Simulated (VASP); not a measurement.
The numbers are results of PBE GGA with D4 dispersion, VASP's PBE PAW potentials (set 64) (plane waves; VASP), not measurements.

The input files of a VASP run:

INCAR:
```
# general
SYSTEM  = SnS2
PREC    = Accurate
ENCUT   = 520
LREAL   = .False.
LASPH   = .True.

# electronic loop
EDIFF   = 1E-7
NELM    = 100
ALGO    = Normal
LMAXMIX = 4

# smearing
ISMEAR  = 0
SIGMA   = 0.05

# functional
GGA     = PE
IVDW    = 13

# ions
IBRION  = 2
NSW     = 30
ISIF    = 4
EDIFFG  = -0.01

# output
LWAVE   = .False.
LCHARG  = .False.
```

POSCAR:
```
SnS2
1
    1.8158380478    -3.1451240348    -0.0000000000
    1.8158380478     3.1451240348     0.0000000000
    0.0000000000    -0.0000000000     5.7345265118
Sn S
1 2
Direct
  0.0000000000   0.0000000000   0.0000000000
  0.3333330000   0.6666670000   0.2548070585
  0.6666670000   0.3333330000   0.7451929415
```

File KPOINTS:
```
Automatic
0
Gamma
 7 7 4
```

POTCAR, in this order: Sn_d S (PBE.64 set). Program: vasp_std.

The resulting files:

**OUTCAR**
```
 ion  position               nearest neighbor table
   1  0.000  0.000  0.000-   2 2.56   3 2.56   3 2.56   2 2.56   3 2.56   2 2.56
   2  0.333  0.667  0.255-   1 2.56   1 2.56   1 2.56
   3  0.667  0.333  0.745-   1 2.56   1 2.56   1 2.56
  LATTYP: Found a hexagonal cell.
 ALAT       =     3.6316763361
 C/A-ratio  =     1.5790301726
 Subroutine PRICEL returns:
 Original cell was already a primitive cell.
 Subroutine GETGRP returns: Found 12 space group operations
The static configuration has the point symmetry D_3d.
The dynamic configuration has the point symmetry D_3d.
 Subroutine INISYM returns: Found 12 space group operations
 Subroutine IBZKPT returns following result:
 Found     28 irreducible k-points:

 Following reciprocal coordinates:
            Coordinates               Weight
  0.000000  0.000000  0.000000      1.000000
  0.142857 -0.000000  0.000000      6.000000
  0.285714  0.000000  0.000000      6.000000
  0.428571  0.000000  0.000000      6.000000
  0.142857  0.142857  0.000000      6.000000
  0.285714  0.142857  0.000000     12.000000
  0.428571  0.142857  0.000000      6.000000
  0.285714  0.285714  0.000000      6.000000
  0.000000  0.000000  0.250000      2.000000
  0.142857 -0.000000  0.250000      6.000000
 -0.000000  0.142857  0.250000      6.000000
  0.285714  0.000000  0.250000      6.000000
  0.000000  0.285714  0.250000      6.000000
  0.428571  0.000000  0.250000      6.000000
  0.000000  0.428571  0.250000      6.000000
  0.142857  0.142857  0.250000     12.000000
  0.285714  0.142857  0.250000     12.000000
 -0.142857  0.428571  0.250000     12.000000
  0.428571  0.142857  0.250000     12.000000
  0.285714  0.285714  0.250000     12.000000
  0.000000  0.000000  0.500000      1.000000
  0.142857 -0.000000  0.500000      6.000000
...
```

File OSZICAR:
```
       N       E                     dE             d eps       ncg     rms          rms(c)
DAV:   1     0.197377287882E+03    0.19738E+03   -0.12765E+04   968   0.184E+03
DAV:   2     0.742233115677E+01   -0.18995E+03   -0.18586E+03  1040   0.411E+02
DAV:   3    -0.129181640871E+02   -0.20340E+02   -0.19288E+02  1210   0.122E+02
DAV:   4    -0.135902594528E+02   -0.67210E+00   -0.67113E+00  1216   0.228E+01
DAV:   5    -0.136071785695E+02   -0.16919E-01   -0.16916E-01  1471   0.366E+00    0.910E+00
DAV:   6    -0.131283096489E+02    0.47887E+00   -0.11674E+00  1416   0.126E+01    0.656E+00
DAV:   7    -0.131006410800E+02    0.27669E-01   -0.31926E-01  1254   0.404E+00    0.204E+00
DAV:   8    -0.130996535750E+02    0.98751E-03   -0.30625E-02  1262   0.194E+00    0.680E-01
DAV:   9    -0.131000528219E+02   -0.39925E-03   -0.25624E-03  1219   0.420E-01    0.152E-01
DAV:  10    -0.131000423534E+02    0.10469E-04   -0.33483E-04  1384   0.170E-01    0.819E-02
DAV:  11    -0.131000934802E+02   -0.51127E-04   -0.75227E-05  1174   0.581E-02    0.155E-02
DAV:  12    -0.131000958939E+02   -0.24137E-05   -0.37577E-06  1341   0.153E-02    0.152E-02
DAV:  13    -0.131000978009E+02   -0.19071E-05   -0.39657E-06  1074   0.162E-02    0.305E-03
DAV:  14    -0.131000978059E+02   -0.49959E-08   -0.10705E-07  1125   0.273E-03
   1 F= -.14208088E+02 E0= -.14208088E+02  d E =-.142081E+02
       N       E                     dE             d eps       ncg     rms          rms(c)
DAV:   1    -0.131040769676E+02   -0.39792E-02   -0.49104E-01   956   0.330E+00    0.268E-01
DAV:   2    -0.131062691037E+02   -0.21921E-02   -0.25533E-02  1238   0.105E+00    0.105E-01
DAV:   3    -0.131061681734E+02    0.10093E-03   -0.41241E-04  1195   0.168E-01    0.834E-02
DAV:   4    -0.131061400577E+02    0.28116E-04   -0.16948E-04  1261   0.904E-02    0.406E-02
DAV:   5    -0.131061397210E+02    0.33671E-06   -0.20462E-05  1152   0.413E-02    0.150E-02
DAV:   6    -0.131061395672E+02    0.15376E-06   -0.27846E-06  1326   0.139E-02    0.805E-03
DAV:   7    -0.131061393722E+02    0.19502E-06   -0.10972E-06  1074   0.101E-02    0.497E-03
DAV:   8    -0.131061393085E+02    0.63651E-07   -0.27620E-07   870   0.337E-03
   2 F= -.14214482E+02 E0= -.14214482E+02  d E =-.639380E-02
       N       E                     dE             d eps       ncg     rms          rms(c)
DAV:   1    -0.131059798901E+02    0.15948E-03   -0.36576E-01   952   0.285E+00    0.233E-01
DAV:   2    -0.131076062842E+02   -0.16264E-02   -0.18959E-02  1267   0.900E-01    0.879E-02
DAV:   3    -0.131075291262E+02    0.77158E-04   -0.29970E-04  1185   0.141E-01    0.680E-02
DAV:   4    -0.131075097118E+02    0.19414E-04   -0.12190E-04  1273   0.764E-02    0.334E-02
DAV:   5    -0.131075091854E+02    0.52644E-06   -0.14036E-05  1151   0.353E-02    0.122E-02
DAV:   6    -0.131075090888E+02    0.96578E-07   -0.18064E-06  1331   0.115E-02    0.630E-03
DAV:   7    -0.131075089272E+02    0.16156E-06   -0.96641E-07  1037   0.861E-03    0.382E-03
DAV:   8    -0.131075088855E+02    0.41748E-07   -0.16766E-07   776   0.290E-03
   3 F= -.14216146E+02 E0= -.14216146E+02  d E =-.805765E-02
       N       E                     dE             d eps       ncg     rms          rms(c)
DAV:   1    -0.131145508053E+02   -0.70419E-02   -0.32653E-01   958   0.412E+00    0.515E-01
DAV:   2    -0.131109569852E+02    0.35938E-02   -0.21986E-02  1125   0.163E+00    0.269E-01
DAV:   3    -0.131093537102E+02    0.16033E-02   -0.29635E-03  1329   0.601E-01    0.141E-01
DAV:   4    -0.131090748151E+02    0.27890E-03   -0.61874E-04  1341   0.331E-01    0.426E-02
DAV:   5    -0.131090616977E+02    0.13117E-04   -0.10873E-04  1477   0.114E-01    0.189E-02
DAV:   6    -0.131090626374E+02   -0.93972E-06   -0.20217E-05  1090   0.382E-02    0.657E-03
DAV:   7    -0.131090627887E+02   -0.15127E-06   -0.16167E-06  1167   0.140E-02    0.306E-03
DAV:   8    -0.131090628135E+02   -0.24866E-07   -0.15188E-07   812   0.418E-03
   4 F= -.14217999E+02 E0= -.14217999E+02  d E =-.185281E-02
       N       E                     dE             d eps       ncg     rms          rms(c)
DAV:   1    -0.131252120138E+02   -0.16149E-01   -0.98779E-01   959   0.716E+00    0.894E-01
DAV:   2    -0.131145815605E+02    0.10630E-01   -0.66211E-02  1128   0.263E+00    0.468E-01
DAV:   3    -0.131097144077E+02    0.48672E-02   -0.89168E-03  1271   0.926E-01    0.244E-01
DAV:   4    -0.131088821914E+02    0.83222E-03   -0.17581E-03  1320   0.564E-01    0.808E-02
DAV:   5    -0.131088394621E+02    0.42729E-04   -0.30993E-04  1453   0.196E-01    0.374E-02
DAV:   6    -0.131088419810E+02   -0.25189E-05   -0.61957E-05  1068   0.634E-02    0.124E-02
DAV:   7    -0.131088423407E+02   -0.35963E-06   -0.54711E-06  1157   0.256E-02    0.562E-03
DAV:   8    -0.131088423635E+02   -0.22794E-07   -0.77697E-07  1256   0.795E-03
   5 F= -.14218344E+02 E0= -.14218344E+02  d E =-.219807E-02
       N       E                     dE             d eps       ncg     rms          rms(c)
DAV:   1    -0.131120995655E+02   -0.32572E-02   -0.16455E-01   959   0.292E+00    0.370E-01
DAV:   2    -0.131103339767E+02    0.17656E-02   -0.10964E-02  1146   0.121E+00    0.191E-01
DAV:   3    -0.131095322864E+02    0.80169E-03   -0.14397E-03  1250   0.423E-01    0.101E-01
DAV:   4    -0.131093857498E+02    0.14654E-03   -0.31246E-04  1317   0.231E-01    0.284E-02
DAV:   5    -0.131093801604E+02    0.55894E-05   -0.59027E-05  1459   0.803E-02    0.119E-02
DAV:   6    -0.131093802941E+02   -0.13378E-06   -0.94731E-06  1052   0.291E-02    0.460E-03
DAV:   7    -0.131093803705E+02   -0.76329E-07   -0.72678E-07  1172   0.100E-02
   6 F= -.14218657E+02 E0= -.14218657E+02  d E =-.251091E-02
```

OUTCAR:
```
------------------------ aborting loop because EDIFF is reached ----------------------------------------
  Edisp (eV):   -1.10928
  FORCE on cell =-STRESS in cart. coord.  units (eV):
  Direction    XX          YY          ZZ          XY          YZ          ZX
  --------------------------------------------------------------------------------------
  Total       0.38086     0.38086     0.37828     0.00000     0.00000     0.00000
  in kB       9.31614     9.31614     9.25305     0.00000     0.00000     0.00000
  external pressure =        9.30 kB  Pullay stress =        0.00 kB
  volume of cell :       65.50
      direct lattice vectors                 reciprocal lattice vectors
     1.827546618 -3.165403916  0.000000000     0.273590832 -0.157957725  0.000000000
     1.827546618  3.165403916 -0.000000000     0.273590832  0.157957725 -0.000000000
     0.000000000  0.000000000  5.661282864    -0.000000000  0.000000000  0.176638409
  FREE ENERGIE OF THE ION-ELECTRON SYSTEM (eV)
  ---------------------------------------------------
  free  energy   TOTEN  =       -14.2186566174 eV

  energy  without entropy=      -14.2186566174  energy(sigma->0) =      -14.21865662

 reached required accuracy - stopping structural energy minimisation
```
(Selected blocks of OUTCAR.)

File CONTCAR:
```
SnS2
   1.00000000000000
     1.8275466183634894   -3.1654039157400908    0.0000000000000000
     1.8275466183634894    3.1654039157400908   -0.0000000000000000
     0.0000000000000000    0.0000000000000001    5.6612828640515733
  Sn              S
     1     2
Direct
     0.0000000000000000    0.0000000000000000    0.0000000000000000
     0.3333330000000032    0.6666669999999968    0.2608770087412593
     0.6666669999999968    0.3333330000000032    0.7391229912587407
```

OUTCAR:
```
 val. band max:        5.3532269657   @ k =   0.0000   0.0000   0.0000

 cond. band min:       6.5424201581   @ k =   0.0000   0.4286   0.2500


 Fermi energy:         5.5817427245

 k-point     1 :       0.0000    0.0000    0.0000
  band No.  band energies     occupation
      1     -15.8085      2.00000
      2     -15.8085      2.00000
      3     -15.7682      2.00000
      4     -15.7406      2.00000
      5     -15.7406      2.00000
      6      -8.7012      2.00000
      7      -6.5325      2.00000
      8      -0.7112      2.00000
      9       4.5006      2.00000
     10       4.5006      2.00000
     11       4.6949      2.00000
     12       4.6949      2.00000
     13       5.3532      2.00000
     14       7.0046      0.00000
     15       8.7535      0.00000
     16      10.6022      0.00000
     17      10.6022      0.00000

 k-point     2 :       0.1429   -0.0000    0.0000
  band No.  band energies     occupation
      1     -15.8210      2.00000
      2     -15.7972      2.00000
      3     -15.7597      2.00000
      4     -15.7476      2.00000
      5     -15.7394      2.00000
      6      -8.4748      2.00000
      7      -6.3854      2.00000
      8      -0.6303      2.00000
      9       2.8974      2.00000
     10       3.8208      2.00000
     11       3.9348      2.00000
     12       4.9964      2.00000
     13       5.3190      2.00000
     14       7.9297      0.00000
     15       9.5327      0.00000
     16      10.3923      0.00000
     17      10.9332      0.00000

 k-point     3 :       0.2857    0.0000    0.0000
  band No.  band energies     occupation
      1     -15.8537      2.00000
      2     -15.7805      2.00000
      3     -15.7663      2.00000
      4     -15.7329      2.00000
      5     -15.7279      2.00000
      6      -7.8357      2.00000
      7      -6.0796      2.00000
      8      -0.7861      2.00000
      9       1.3633      2.00000
     10       2.6222      2.00000
     11       3.0547      2.00000
...
```

Unless said otherwise, spin-orbit coupling is left out, though it shifts the bands of the heavy elements here.

The compound is SnS2 in the 1T layered structure. This cell is one point of a volume scan, at 0.97 of the reference volume. Symmetry was kept, so distortions that lower it aren't found.
